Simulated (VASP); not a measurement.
## Vacuum and the quasiparticle gap of a sheet of InTe

How does the G0W0 gap of a single sheet of InTe depend on the vacuum between its repeats?

Main program and level: VASP 6.6.1; PBE; plane waves and PAW (In_d, Te), in the first sound run; inputs show where later runs differ.

### 1. The structure

The cell holds 4 atoms: 2 In and 2 Te. Cell: a = 4.378 Å, b = 4.378 Å, c = 13.000 Å, α = 90.0°, β = 90.0°, γ = 120.0°. Vacuum lies along c.

### 2. Relaxation

The atoms are relaxed first inside the given cell, which is kept (ISIF = 2), since band edges depend on the positions.

INCAR reads:

```
SYSTEM = InTe
PREC = Accurate
ENCUT = 400
EDIFF = 1E-06
NELM = 100
ISMEAR = 0
SIGMA = 0.05
LREAL = .FALSE.
ALGO = Normal
GGA = PE
NBANDS = 25
LWAVE = .FALSE.
LCHARG = .FALSE.
KPAR = 4
IBRION = 2
NSW = 60
ISIF = 2
EDIFFG = -0.01
```

POSCAR reads:

```
InTe
1.0
    4.3784960000      0.0000000000      0.0000000000
   -2.1892480000      3.7918887664      0.0000000000
    0.0000000000      0.0000000000     13.0000000000
In Te
2 2
Direct
    0.3333333333      0.6666666667      0.6092307692
    0.3333333333      0.6666666667      0.3907692308
    0.6666666667      0.3333333333      0.6987618461
    0.6666666667      0.3333333333      0.3012381539
```

KPOINTS reads:

```
Automatic mesh
0
Gamma
6 6 1
0 0 0
```

Potentials, in the order of the species: In_d and Te (PBE family, release 64).

On the command line:

```console
> mpirun -np 8 vasp_std
```

Output:

```text
[banner, memory and clock lines left out]
running    8 mpi-ranks, on    1 nodes
 distrk:  each k-point on    2 cores,    4 groups
 distr:  one band on    1 cores,    2 groups

 POSCAR found type information on POSCAR InTe
 POSCAR found :  2 types and       4 ions
|                                                                             |
|           W    W    AA    RRRRR   N    N  II  N    N   GGGG   !!!           |
|           W    W   A  A   R    R  NN   N  II  NN   N  G    G  !!!           |
|           W    W  A    A  R    R  N N  N  II  N N  N  G       !!!           |
|           W WW W  AAAAAA  RRRRR   N  N N  II  N  N N  G  GGG   !            |
|           WW  WW  A    A  R   R   N   NN  II  N   NN  G    G                |
|           W    W  A    A  R    R  N    N  II  N    N   GGGG   !!!           |
|                                                                             |
|     For optimal performance we recommend to set                             |
|       NCORE = 2 up to number-of-cores-per-socket                            |
|     NCORE specifies how many cores store one orbital (NPAR=cpu/NCORE).      |
|     This setting can greatly improve the performance of VASP for DFT.       |
|     The default, NCORE=1 might be grossly inefficient on modern             |
|     multi-core architectures or massively parallel machines. Do your        |
|     Unfortunately you need to use the default for GW and RPA                |
|     calculations (for HF NCORE is supported but not extensively tested      |
|     yet).                                                                   |
|                                                                             |

 LDA part: xc-table for (Slater+PW92), standard interpolation
|                                                                             |
|           W    W    AA    RRRRR   N    N  II  N    N   GGGG   !!!           |
|           W    W   A  A   R    R  NN   N  II  NN   N  G    G  !!!           |
|           W    W  A    A  R    R  N N  N  II  N N  N  G       !!!           |
|           W WW W  AAAAAA  RRRRR   N  N N  II  N  N N  G  GGG   !            |
|           WW  WW  A    A  R   R   N   NN  II  N   NN  G    G                |
|           W    W  A    A  R    R  N    N  II  N    N   GGGG   !!!           |
|                                                                             |
|     The number of bands has been changed from the values supplied in        |
|     The orbitals not found in the WAVECAR file will be initialized with     |
|     random numbers, which is usually adequate. For correlated               |
|     calculations, however, you should redo the groundstate calculation.     |
|     I found NBANDS = 25. Now, NBANDS = 26.                                  |
|                                                                             |

 POSCAR, INCAR and KPOINTS ok, starting setup
 FFT: planning ... GRIDC
 FFT: planning ... GRID_SOFT
 FFT: planning ... GRID
 WAVECAR not read
 entering main loop
       N       E                     dE             d eps       ncg     rms          rms(c)
DAV:   1     0.280867517637E+03    0.28087E+03   -0.14333E+04   388   0.110E+03
DAV:   2     0.149893261174E+02   -0.26588E+03   -0.26156E+03   394   0.299E+02
DAV:   3    -0.116639117464E+02   -0.26653E+02   -0.26537E+02   488   0.122E+02
DAV:   4    -0.126989548443E+02   -0.10350E+01   -0.10340E+01   464   0.274E+01
DAV:   5    -0.127263444135E+02   -0.27390E-01   -0.27389E-01   580   0.402E+00    0.811E+00
DAV:   6    -0.125265174277E+02    0.19983E+00   -0.34051E-01   488   0.766E+00    0.505E+00
DAV:   7    -0.125007959404E+02    0.25721E-01   -0.31966E-01   516   0.402E+00    0.982E-01
DAV:   8    -0.124971536382E+02    0.36423E-02   -0.26391E-02   484   0.177E+00    0.759E-01
DAV:   9    -0.124979398088E+02   -0.78617E-03   -0.58896E-03   448   0.473E-01    0.185E-01
DAV:  10    -0.124981952570E+02   -0.25545E-03   -0.52546E-04   504   0.185E-01    0.578E-02
DAV:  11    -0.124982915462E+02   -0.96289E-04   -0.16497E-04   392   0.570E-02    0.324E-02
DAV:  12    -0.124983040383E+02   -0.12492E-04   -0.40046E-05   384   0.289E-02    0.896E-03
DAV:  13    -0.124982964919E+02    0.75464E-05   -0.16577E-05   324   0.226E-02    0.354E-03
DAV:  14    -0.124982942254E+02    0.22665E-05   -0.19819E-06   382   0.947E-03    0.371E-03
DAV:  15    -0.124982944432E+02   -0.21779E-06   -0.10018E-06   270   0.569E-03
   1 F= -.12498294E+02 E0= -.12498294E+02  d E =-.124983E+02
 curvature:   0.00 expect dE= 0.000E+00 dE for cont linesearch  0.000E+00
 trial: gam= 0.00000 g(F)=  0.250E+00 g(S)=  0.000E+00 ort = 0.000E+00 (trialstep = 0.100E+01)
 search vector abs. value=  0.250E+00
 bond charge predicted
       N       E                     dE             d eps       ncg     rms          rms(c)
DAV:   1    -0.125493956388E+02   -0.51101E-01   -0.36129E+01   432   0.327E+01    0.193E+00
DAV:   2    -0.126630448090E+02   -0.11365E+00   -0.12162E+00   514   0.768E+00    0.589E-01
DAV:   3    -0.126629217217E+02    0.12309E-03   -0.18241E-02   480   0.120E+00    0.478E-01
DAV:   4    -0.126625837595E+02    0.33796E-03   -0.18030E-03   482   0.379E-01    0.232E-01
DAV:   5    -0.126625929707E+02   -0.92112E-05   -0.50627E-04   450   0.197E-01    0.533E-02
DAV:   6    -0.126625988900E+02   -0.59193E-05   -0.52267E-05   456   0.431E-02    0.260E-02
DAV:   7    -0.126625998262E+02   -0.93617E-06   -0.46261E-06   410   0.142E-02
   2 F= -.12662600E+02 E0= -.12662600E+02  d E =-.164305E+00
[...]
3 F= -.12676335E+02 E0= -.12676335E+02  d E =-.178041E+00
[...]
4 F= -.12706420E+02 E0= -.12706420E+02  d E =-.300846E-01
[...]
5 F= -.12753626E+02 E0= -.12753626E+02  d E =-.772905E-01
[...]
6 F= -.12756418E+02 E0= -.12756418E+02  d E =-.800829E-01
[...]
7 F= -.12756458E+02 E0= -.12756458E+02  d E =-.801229E-01
 curvature:  -3.43 expect dE=-0.105E-03 dE for cont linesearch -0.112E-07
 ZBRENT: bracketing found
 ZBRENT: accuracy reached
 trial: gam=-0.00933 g(F)=  0.305E-04 g(S)=  0.000E+00 ort =-0.108E-04 (trialstep = 0.193E+01)
 search vector abs. value=  0.338E-04
 bond charge predicted
       N       E                     dE             d eps       ncg     rms          rms(c)
DAV:   1    -0.127564261387E+02    0.32237E-04   -0.18622E-02   378   0.675E-01    0.415E-02
DAV:   2    -0.127564743922E+02   -0.48254E-04   -0.51093E-04   548   0.172E-01    0.109E-02
DAV:   3    -0.127564750720E+02   -0.67981E-06   -0.51389E-06   380   0.151E-02
   8 F= -.12756475E+02 E0= -.12756475E+02  d E =-.170719E-04
 trial-energy change:   -0.000017  1 .order   -0.000015   -0.000059    0.000030
 step:   1.2846(harm=  1.2846)  dis= 0.00084  next Energy=   -12.756478 (dE=-0.197E-04)
 reached required accuracy - stopping structural energy minimisation
```

It took 85 s on 8 MPI ranks of AMD EPYC 7R13 (Zen 3), shared host; peak memory 1.6 GiB.

Lines that name or quote the potential files are left out of all logs, and their timing lines are given in words.

OUTCAR, selected parts (step 2):

```text
ion  position               nearest neighbor table
   1  0.333  0.667  0.609-   3 2.78   3 2.78   3 2.78   2 2.84
   2  0.333  0.667  0.391-   4 2.78   4 2.78   4 2.78   1 2.84
   3  0.667  0.333  0.699-   1 2.78   1 2.78   1 2.78
   4  0.667  0.333  0.301-   2 2.78   2 2.78   2 2.78

  LATTYP: Found a hexagonal cell.
 ALAT       =     4.3784960000
 C/A-ratio  =     2.9690560412

 Subroutine GETGRP returns: Found 12 space group operations
 (whereof 12 operations were pure point group operations)

The static configuration has the point symmetry D_3h.

 Found      7 irreducible k-points:

   k-points           NKPTS =      7   k-points in BZ     NKDIM =      7   number of bands    NBANDS=     26

   dimension x,y,z NGX =    30 NGY =   30 NGZ =   90
   dimension x,y,z NGXF=    60 NGYF=   60 NGZF=  180

   ENCUT  =  400.0 eV  29.40 Ry    5.42 a.u.   7.14  7.14 21.20*2*pi/ulx,y,z

   NELECT =      38.0000    total number of electrons

 k-points in reciprocal lattice and weights: Automatic mesh
   0.00000000  0.00000000  0.00000000       0.028
   0.16666667  0.00000000  0.00000000       0.167
   0.33333333  0.00000000  0.00000000       0.167
   0.50000000  0.00000000  0.00000000       0.083
   0.16666667  0.16666667  0.00000000       0.167
   0.33333333  0.16666667  0.00000000       0.333
   0.33333333  0.33333333  0.00000000       0.056

 average (electrostatic) potential at core
       1 -99.8816       2 -99.8816       3 -92.7232       4 -92.7232

 E-fermi :   1.1119

 k-point     1 :       0.0000    0.0000    0.0000
  band No.  band energies     occupation
    ...
     15       0.4859      2.00000
     16       0.4859      2.00000
     17       0.5938      2.00000
     18       0.5938      2.00000
     19       0.8267      2.00000
     20       2.2657      0.00000
     21       3.1245      0.00000
     22       4.6590      0.00000
     23       4.6590      0.00000
     24       5.6334      0.00000
    ...

 k-point     2 :       0.1667    0.0000    0.0000
  band No.  band energies     occupation
    ...
     15      -0.6921      2.00000
     16      -0.4131      2.00000
     17       0.1648      2.00000
     18       0.3105      2.00000
     19       0.8625      2.00000
     20       3.0566      0.00000
     21       3.5558      0.00000
     22       4.5742      0.00000
     23       4.9732      0.00000
     24       5.3405      0.00000
    ...

 k-point     3 :       0.3333    0.0000    0.0000
  band No.  band energies     occupation
    ...
     15      -1.5628      2.00000
     16      -0.6487      2.00000
     17      -0.3418      2.00000
     18      -0.1500      2.00000
     19       0.4078      2.00000
     20       2.7821      0.00000
     21       3.0136      0.00000
     22       4.8284      0.00000
     23       4.9424      0.00000
     24       5.2149      0.00000
    ...

  Total        0.0548466      0.0548466     -0.0866680      0.0000000      0.0000000     -0.0000000
  in kB        0.4071328      0.4071328     -0.6433470      0.0000000      0.0000000     -0.0000000
  external PRESSURE =       0.0569729 kB  Pullay stress =       0.0000000 kB

  energy-cutoff  :      400.00
  volume of cell :      215.84
      direct lattice vectors                 reciprocal lattice vectors
     4.378496000  0.000000000  0.000000000     0.228388926  0.131860408  0.000000000
    -2.189248000  3.791888766  0.000000000     0.000000000  0.263720816  0.000000000
     0.000000000  0.000000000 13.000000000     0.000000000  0.000000000  0.076923077

 POSITION                                       TOTAL-FORCE (eV/Angst)
 -----------------------------------------------------------------------------------
     -0.00000      2.52793      7.91242         0.000000      0.000000     -0.007342
     -0.00000      2.52793      5.08758         0.000000      0.000000      0.007342
      2.18925      1.26396      9.29994         0.000000     -0.000000      0.004599
      2.18925      1.26396      3.70006        -0.000000     -0.000000     -0.004599
 -----------------------------------------------------------------------------------
    total drift:                               -0.000000      0.000000     -0.000000

  FREE ENERGIE OF THE ION-ELECTRON SYSTEM (eV)
  ---------------------------------------------------
  free  energy   TOTEN  =       -12.7564750720 eV

  energy  without entropy=      -12.7564750720  energy(sigma->0) =      -12.75647507

 reached required accuracy - stopping structural energy minimisation

[... 3 further parts left out ...]
```

CONTCAR:

```
InTe
   1.00000000000000
     4.3784960000000002    0.0000000000000000    0.0000000000000000
    -2.1892480000000001    3.7918887664000001    0.0000000000000000
     0.0000000000000000    0.0000000000000000   13.0000000000000000
  In              Te
     2     2
Direct
     0.3333333332999970    0.6666666667000030    0.6086473761638503
     0.3333333332999970    0.6666666667000030    0.3913526238361498
     0.6666666667000030    0.3333333332999970    0.7153801800429602
     0.6666666667000030    0.3333333332999970    0.2846198199570398
```

The run keeps the 12 symmetry operations of its start, so it cannot find a distortion of lower symmetry.

Step by step:

```csv
step,energy less that of the first step (eV),largest force (eV/Å)
1,0.0000,1.1425
2,-0.1643,0.6097
3,-0.1780,0.4068
4,-0.2081,0.3197
5,-0.2553,0.0709
6,-0.2581,0.0219
7,-0.2582,0.0160
8,-0.2582,0.0073
```

The atoms that moved most (Å):

```csv
atom,dx,dy,dz,length
Te3,0.000,0.000,0.216,0.216
Te4,0.000,0.000,-0.216,0.216
In1,0.000,0.000,-0.008,0.008
In2,0.000,0.000,0.008,0.008
```

The relaxed structure:

```cif
data_structure
_symmetry_space_group_name_H-M 'P 1'
_symmetry_Int_Tables_number 1
_cell_length_a 4.3785
_cell_length_b 4.3785
_cell_length_c 13.0000
_cell_angle_alpha 90.000
_cell_angle_beta 90.000
_cell_angle_gamma 120.000
_cell_volume 215.84
loop_
_atom_site_label
_atom_site_type_symbol
_atom_site_fract_x
_atom_site_fract_y
_atom_site_fract_z
_atom_site_occupancy
In1 In 0.33333 0.66667 0.60865 1
In2 In 0.33333 0.66667 0.39135 1
Te3 Te 0.66667 0.33333 0.71538 1
Te4 Te 0.66667 0.33333 0.28462 1
```

Numbers from this step:

| Item | Value |
| --- | --- |
| free energy (TOTEN) | -12.76 eV |
| Fermi energy | 1.112 eV |

At PBE, with these data sets, the largest force is down to 0.0073 eV/Å.

[end of part 1 of 5]

[Lines on the potential files, build, host, timing and source positions are cut from VASP's logs without a mark.]

[Logs are printed without paths, hosts, clocks, repeated set-up lines and the standing remarks that a program may print on its own settings, such as how far it seeks lower states.]

[Hosts, paths, dates, database ids (printed as entryN), source tags and the programs' standing remarks are cut or masked in the printed files.]

[Pressures printed for these runs are not shown converged in the cutoff: they can be off by several GPa and have the wrong sign.]

[In band tables of VASP the shares of atoms and orbitals are scaled to a sum of 1 inside the atoms' spheres.]
